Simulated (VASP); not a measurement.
VASP runs on Cu$_{3}$Au (L1_2) share one base input (PBE GGA, plane waves, VASP's PBE PAW potentials (set 64)) and change the settings named in each case.

File POSCAR:
```
Cu3Au
1
    3.8250000000     0.0000000000     0.0000000000
    0.0000000000     3.8250000000     0.0000000000
    0.0000000000     0.0000000000     3.8250000000
Cu Au
3 1
Direct
  0.0000000000   0.5000000000   0.5000000000
  0.5000000000   0.0000000000   0.5000000000
  0.5000000000   0.5000000000   0.0000000000
  0.0000000000   0.0000000000   0.0000000000
```

KPOINTS:
```
K-points
0
Gamma
  7 7 7
0 0 0
```

### INCAR
```
ALGO = Normal
EDIFF = 1E-6
ENCUT = 400
GGA = PE
ISIF = 2
ISMEAR = 1
LASPH = .TRUE.
LCHARG = .FALSE.
LMAXMIX = 6
LREAL = .FALSE.
LWAVE = .FALSE.
NELM = 100
PREC = Accurate
SIGMA = 0.1
SYSTEM = Cu3Au
```

POTCAR, in this order: Cu Au (PBE.64 set). Program: vasp_std.

| change | pressure (GPa) | electronic steps |
|---|---|---|
| base run | -4.78 | 15 |
| ALGO = Fast | -4.59 | 18 |
| ALGO = VeryFast | -4.71 | 20 |
| ALGO = All | -4.88 | 21 |
| ALGO = Damped | -4.85 | 28 |
| ALGO = Conjugate | -4.88 | 21 |

The compound is Cu3Au in the L1_2 structure. The cell was not relaxed at this level. All six runs reach the same free energy, -14.5623 eV, so the spread in pressure is not physical: it is leftover self-consistency error, to which stress is more sensitive than energy. A tighter EDIFF should bring the pressures together.
